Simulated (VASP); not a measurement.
OSZICAR of a VASP run on YB₂ (space group P6/mmm):

File OSZICAR:
```
       N       E                     dE             d eps       ncg     rms          rms(c)
DAV:   1     0.439979196822E+02    0.43998E+02   -0.86814E+03  1352   0.134E+03
DAV:   2    -0.234770907619E+02   -0.67475E+02   -0.63912E+02  1688   0.249E+02
DAV:   3    -0.260298954190E+02   -0.25528E+01   -0.25109E+01  1908   0.379E+01
DAV:   4    -0.260908302490E+02   -0.60935E-01   -0.60906E-01  1816   0.611E+00
DAV:   5    -0.260929950301E+02   -0.21648E-02   -0.21647E-02  2012   0.796E-01    0.378E+01
DAV:   6    -0.238953897437E+02    0.21976E+01   -0.53040E+00  1632   0.144E+01    0.306E+01
DAV:   7    -0.238423906140E+02    0.52999E-01   -0.17397E+00  2020   0.801E+00    0.138E+01
DAV:   8    -0.238417802044E+02    0.61041E-03   -0.83231E-01  1600   0.617E+00    0.352E+00
DAV:   9    -0.237984863231E+02    0.43294E-01   -0.22849E-01  1588   0.315E+00    0.665E-01
DAV:  10    -0.237976646619E+02    0.82166E-03   -0.74971E-03  1612   0.774E-01    0.419E-01
DAV:  11    -0.237976499885E+02    0.14673E-04   -0.44750E-04  1892   0.181E-01    0.227E-02
DAV:  12    -0.237976444937E+02    0.54948E-05   -0.30298E-05  1716   0.430E-02    0.260E-02
DAV:  13    -0.237976441220E+02    0.37171E-06   -0.40054E-06  1836   0.134E-02
   1 F= -.23797644E+02 E0= -.23797237E+02  d E =-.237976E+02
```

Question: Which electronic solver shows in the log?

Answer: It is blocked Davidson (ALGO = Normal, or the opening steps of other solvers). The INCAR had ALGO = Normal.

Question: Can the final energy be trusted as converged?

Answer: Self-consistency was reached. It stopped with EDIFF = 1E-6, NELM = 100, NSW = 60 and EDIFFG = -0.02 after 1 ionic step (LDA (Ceperley-Alder, Perdew-Zunger), plane waves, VASP's LDA PAW potentials (set 64)).

The structure comes from a computed database's YB2 entry (P6/mmm); how it stands against other phases isn't given here. It was relaxed first. The start is the result of an earlier pass. The electron count is odd and the run is not spin-polarised, which forces a metal.
